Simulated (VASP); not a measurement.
Calculation: rev-vdW-DF2, VASP's PBE PAW potentials (set 64) (plane waves; VASP).

A VASP calculation is set up with these files.

### KPOINTS
```
Automatic mesh
0
Gamma
5 5 3
0 0 0
```

File POSCAR:
```
Mg3Sb2
1
    2.2879578769    -3.9628594488    -0.0000000000
    2.2879578769     3.9628594488     0.0000000000
    0.0000000000    -0.0000000000     7.1396533510
Mg Sb
3 2
Direct
  1.0000000000   0.0000000000   0.0000000000
  0.3333330000   0.6666670000   0.6338675359
  0.6666670000   0.3333330000   0.3661324641
  0.3333330000   0.6666670000   0.2244621898
  0.6666670000   0.3333330000   0.7755378102
```

**INCAR**
```
! general
SYSTEM  =Mg3Sb2
PREC    =Accurate
ENCUT   =520   ! plane-wave cut-off (eV)
LREAL   =.FALSE.   ! projection in real space or not
LASPH   =.TRUE.

! electronic loop
EDIFF   =1E-6
NELM    =100
ALGO    =Normal   ! blocked Davidson
LMAXMIX =4   ! l cut-off of mixed one-centre charges

! smearing
ISMEAR  =0
SIGMA   =0.05

! functional
GGA     =MK
LUSE_VDW=.TRUE.
AGGAC   =0.0
PARAM1  =0.1234568
PARAM2  =0.7114
ZAB_VDW =-1.8867

! ions
IBRION  =2   ! conjugate gradients
NSW     =60   ! most ionic steps
ISIF    =3
EDIFFG  =-0.02

! output
LWAVE   =.FALSE.
LCHARG  =.FALSE.
```

POTCAR, in this order: Mg Sb (PBE.64 set). Program: vasp_std.

Question: Predict the energy per atom (σ→0), volume per atom.

Answer: 
- energy per atom (σ→0) = -1.518 eV/atom
- volume per atom = 26.26 Å³/atom

File OSZICAR:
```
...
DAV:   3    -0.758808017562E+01    0.10742E-05   -0.59998E-06   348   0.171E-02    0.222E-03
DAV:   4    -0.758808022540E+01   -0.49776E-07   -0.80256E-07   184   0.597E-03
   7 F= -.75880802E+01 E0= -.75877482E+01  d E =-.220461E-03
       N       E                     dE             d eps       ncg     rms          rms(c)
DAV:   1    -0.758818226901E+01   -0.10209E-03   -0.24256E-03   288   0.322E-01    0.105E-02
DAV:   2    -0.758818978584E+01   -0.75168E-05   -0.12221E-04   340   0.731E-02    0.438E-03
DAV:   3    -0.758818897570E+01    0.81015E-06   -0.47858E-06   336   0.153E-02
   8 F= -.75881890E+01 E0= -.75878808E+01  d E =-.329211E-03
```

The compound is Mg3Sb2 in the a-la2o3 structure. This run relaxes it. Symmetry was kept, so distortions that lower it aren't found.
